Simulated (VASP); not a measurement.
**VASP 6.6.1, PBE single-point calculation, Zn₂Ge (distorted antifluorite)**

INCAR

```
NSW = 0
LELF = .TRUE.
GGA = PE
EDIFF = 1E-7
PREC = Accurate
IBRION = -1
SIGMA = 0.02
LASPH = .TRUE.
LREAL = .FALSE.
ISMEAR = -1
ISIF = 2
ENCUT = 520
NBANDS = 26
LWAVE = .FALSE.
LCHARG = .TRUE.
NELM = 120
```

KPOINTS

```
KPOINTS created by Atomic Simulation Environment
0
Gamma
6 6 6
0 0 0
```

POSCAR

```
Ge Zn
 1.0000000000000000
     0.0356000000000000    2.9967999999999999    2.9266000000000001
     3.0821999999999998    0.0290000000000000    2.9331999999999998
     3.0676999999999999    2.9889000000000001    0.0435000000000000
 Ge  Zn
   1   2
Cartesian
  6.0893629699999998  2.9862718900000003  2.9527475899999995
  1.5821836400000000  1.5739388399999998  1.5946088399999998
  4.5453405499999997  4.3562043499999996  4.3908599700000002
```

VASP ran with the recommended PBE PAW datasets (38 valence electrons in the cell).

Command

```
mpirun -np 1 vasp_std
```

From OUTCAR

```
k-points           NKPTS =    112   k-points in BZ     NKDIM =    112   number of bands    NBANDS=     26

   NELECT =      38.0000    total number of electrons

   dimension x,y,z NGX =    32 NGY =   32 NGZ =   32
   dimension x,y,z NGXF=    64 NGYF=   64 NGZF=   64

  energy-cutoff  :      520.00
  volume of cell :       52.95
      direct lattice vectors                 reciprocal lattice vectors
     0.035600000  2.996800000  2.926600000    -0.165540460  0.167397256  0.172294520
     3.082200000  0.029000000  2.933200000     0.162729903 -0.169517653  0.171604359
     3.067700000  2.988900000  0.043500000     0.164399105  0.168376297 -0.174414917

 k-points in reciprocal lattice and weights: KPOINTS created by Atomic Simulation Env
   0.00000000  0.00000000  0.00000000       0.005
   0.16666667  0.00000000 -0.00000000       0.009
   0.33333333  0.00000000 -0.00000000       0.009
   0.50000000  0.00000000 -0.00000000       0.005
   0.00000000  0.16666667  0.00000000       0.009
   0.16666667  0.16666667  0.00000000       0.009
   0.33333333  0.16666667 -0.00000000       0.009
   0.50000000  0.16666667 -0.00000000       0.009
   ...

 E-fermi :   3.9880

 k-point     1 :       0.0000    0.0000    0.0000
  band No.  band energies     occupation
      1     -20.6430      2.00000
      2     -20.6383      2.00000
      3     -20.6340      2.00000
      4     -20.6165      2.00000
      5     -20.6093      2.00000
      6      -7.8245      2.00000
      7      -4.2151      2.00000
      8      -4.1614      2.00000
      9      -4.0821      2.00000
     10      -4.0351      2.00000
     11      -4.0271      2.00000
     12      -3.4780      2.00000
     13      -3.4610      2.00000
     14      -3.4343      2.00000
     15      -3.2922      2.00000
     16      -3.2413      2.00000
     17       4.5955      0.00000
     18       4.8817      0.00000
     19       5.1298      0.00000
     20       5.1490      0.00000
     21       5.9461      0.00000
     22       6.0876      0.00000
     23       6.2989      0.00000
     24       7.3584      0.00000
     25      10.8771      0.00000
     26      11.9791      0.00000

 k-point     2 :       0.1667    0.0000   -0.0000
  band No.  band energies     occupation
      1     -20.6428      2.00000
      2     -20.6380      2.00000
      3     -20.6334      2.00000
      4     -20.6163      2.00000
      5     -20.6092      2.00000
      6      -7.5251      2.00000
      7      -4.1972      2.00000
      8      -4.1047      2.00000
      9      -4.0603      2.00000
     10      -4.0286      2.00000
     11      -3.9301      2.00000
     12      -3.5263      2.00000
     13      -3.4917      2.00000
     14      -3.4599      2.00000
     15      -3.3330      2.00000
     16      -3.2976      2.00000
     17       1.7632      2.00000
     18       4.0407      0.13358
     19       4.3520      0.00000
     20       4.8672      0.00000
     21       6.8899      0.00000
     22       7.1626      0.00000
     23       7.5965      0.00000
     24       9.4722      0.00000
     25      10.0932      0.00000
     26      10.9643      0.00000

 k-point     3 :       0.3333    0.0000   -0.0000
  band No.  band energies     occupation
      1     -20.6426      2.00000
      2     -20.6372      2.00000
      3     -20.6323      2.00000
      4     -20.6158      2.00000
      5     -20.6090      2.00000
      6      -6.7474      2.00000
      7      -4.0966      2.00000
      8      -3.9774      2.00000
      9      -3.9609      2.00000
     10      -3.9078      2.00000
     11      -3.7792      2.00000
     12      -3.6427      2.00000
     13      -3.5846      2.00000
     14      -3.5144      2.00000
     15      -3.4403      2.00000
     16      -3.4295      2.00000
     17      -1.1258      2.00000
     18       3.2824      2.00000
     19       3.7797      1.99994
     20       4.1439      0.00082
     21       6.7775      0.00000
     22       7.8767      0.00000
     23       9.1680      0.00000
     24      10.3145      0.00000
     25      11.1961      0.00000
     26      11.4700      0.00000

 k-point     4 :       0.5000    0.0000   -0.0000
  band No.  band energies     occupation
      1     -20.6425      2.00000
      2     -20.6369      2.00000
      3     -20.6317      2.00000
      4     -20.6155      2.00000
      5     -20.6089      2.00000
      6      -6.1877      2.00000
      7      -3.9793      2.00000
      8      -3.8804      2.00000
      9      -3.7692      2.00000
     10      -3.7397      2.00000
     11      -3.7253      2.00000
     12      -3.7083      2.00000
     13      -3.6722      2.00000
     14      -3.5459      2.00000
     15      -3.5289      2.00000
     16      -3.2273      2.00000
     17      -2.9452      2.00000
     18       3.0232      2.00000
     19       3.6284      2.00000
     20       3.8883      1.98639
     21       6.4624      0.00000
     22       7.7585      0.00000
     23       8.9612      0.00000
     24      12.5075      0.00000
     25      13.1962      0.00000
     26      13.7000      0.00000

 k-point     5 :       0.0000    0.1667    0.0000
  band No.  band energies     occupation
      1     -20.6426      2.00000
      2     -20.6383      2.00000
      3     -20.6333      2.00000
      4     -20.6162      2.00000
      5     -20.6093      2.00000
      6      -7.5330      2.00000
      7      -4.1665      2.00000
      8      -4.1327      2.00000
      9      -4.0801      2.00000
     10      -4.0011      2.00000
     11      -3.9410      2.00000
     12      -3.5187      2.00000
     13      -3.4889      2.00000
     14      -3.4731      2.00000
     15      -3.3365      2.00000
     16      -3.2904      2.00000
     17       1.8533      2.00000
     18       3.9157      1.94752
     19       4.4704      0.00000
     20       4.8318      0.00000
     21       6.8154      0.00000
     22       7.0647      0.00000
     23       7.6528      0.00000
     24       9.3364      0.00000
     25      10.5085      0.00000
     26      10.9644      0.00000

 k-point     6 :       0.1667    0.1667    0.0000
  band No.  band energies     occupation
      1     -20.6437      2.00000
      2     -20.6371      2.00000
      3     -20.6327      2.00000
      4     -20.6157      2.00000
      5     -20.6097      2.00000
      6      -7.4260      2.00000
      7      -4.1907      2.00000
      8      -4.1020      2.00000
      9      -4.0371      2.00000
     10      -4.0100      2.00000
     11      -3.9039      2.00000
     12      -3.5448      2.00000
     13      -3.5017      2.00000
     14      -3.4700      2.00000
     15      -3.3798      2.00000
     16      -3.2861      2.00000
     17       2.5103      2.00000
     18       3.0443      2.00000
     19       3.2445      2.00000
     20       4.1682      0.00024
     21       7.2002      0.00000
     22       7.9158      0.00000
     23       8.3795      0.00000
     24       9.2964      0.00000
     25      10.3277      0.00000
     26      12.2969      0.00000

 k-point     7 :       0.3333    0.1667   -0.0000
  band No.  band energies     occupation
      1     -20.6440      2.00000
      2     -20.6360      2.00000
      3     -20.6316      2.00000
      4     -20.6151      2.00000
      5     -20.6098      2.00000
      6      -6.8012      2.00000
      7      -4.1595      2.00000
      8      -4.0040      2.00000
      9      -3.9700      2.00000
     10      -3.9010      2.00000
     11      -3.7668      2.00000
     12      -3.6492      2.00000
     13      -3.5494      2.00000
     14      -3.5170      2.00000
     15      -3.4890      2.00000
     16      -3.3389      2.00000
     17      -0.0576      2.00000
     18       2.0020      2.00000
     19       2.5474      2.00000
     20       4.9794      0.00000
     21       6.8430      0.00000
     22       7.9547      0.00000
     23       8.7220      0.00000
     24      11.2442      0.00000
     25      11.7923      0.00000
     26      12.7794      0.00000

 k-point     8 :       0.5000    0.1667   -0.0000
  band No.  band energies     occupation
      1     -20.6432      2.00000
      2     -20.6361      2.00000
      3     -20.6310      2.00000
      4     -20.6150      2.00000
      5     -20.6095      2.00000
      6      -6.1125      2.00000
      7      -3.9684      2.00000
      8      -3.9472      2.00000
      9      -3.8687      2.00000
     10      -3.7752      2.00000
     11      -3.7250      2.00000
     12      -3.6762      2.00000
     13      -3.6088      2.00000
     14      -3.5853      2.00000
     15      -3.4503      2.00000
     16      -3.2713      2.00000
     17      -2.3081      2.00000
     18       1.2662      2.00000
     19       2.5230      2.00000
     20       4.9366      0.00000
     21       7.2676      0.00000
     22       8.1812      0.00000
     23       9.2566      0.00000
     24      11.5380      0.00000
     25      13.0465      0.00000
     26      13.6358      0.00000

 ...

  Total        1.6841527      1.6890573      1.5704332     -0.7003140     -0.5714129     -1.2538251
  in kB       50.9572105     51.1056087     47.5164134    -21.1893190    -17.2891741    -37.9368373
  external PRESSURE =      49.8597442 kB  Pullay stress =       0.0000000 kB

 POSITION                                       TOTAL-FORCE (eV/Angst)
 -----------------------------------------------------------------------------------
      6.08936      2.98627      2.95275        -0.010206     -0.215323      0.257628
      1.58218      1.57394      1.59461        -0.215464     -0.357067     -0.460812
      4.54534      4.35620      4.39086         0.225670      0.572389      0.203185
 -----------------------------------------------------------------------------------
    total drift:                                0.000223     -0.001162      0.000682

  FREE ENERGIE OF THE ION-ELECTRON SYSTEM (eV)
  ---------------------------------------------------
  free  energy   TOTEN  =        -6.2955926393 eV

  energy  without entropy=       -6.2945974738  energy(sigma->0) =       -6.29509506
```

* gap between bands v and c on the k mesh: -2.57 eV (bands overlap: a metal)
* least direct gap on the k mesh: 0.02 eV
* pressure: 5.0 GPa
* largest force: 0.65 eV/Å

Band v is the last that the valence electrons fill when counted band by band, and c is the next.

The run took about 98 s on one core of a shared host (Intel Xeon Platinum 8488C) and held 0.27 GiB at most.
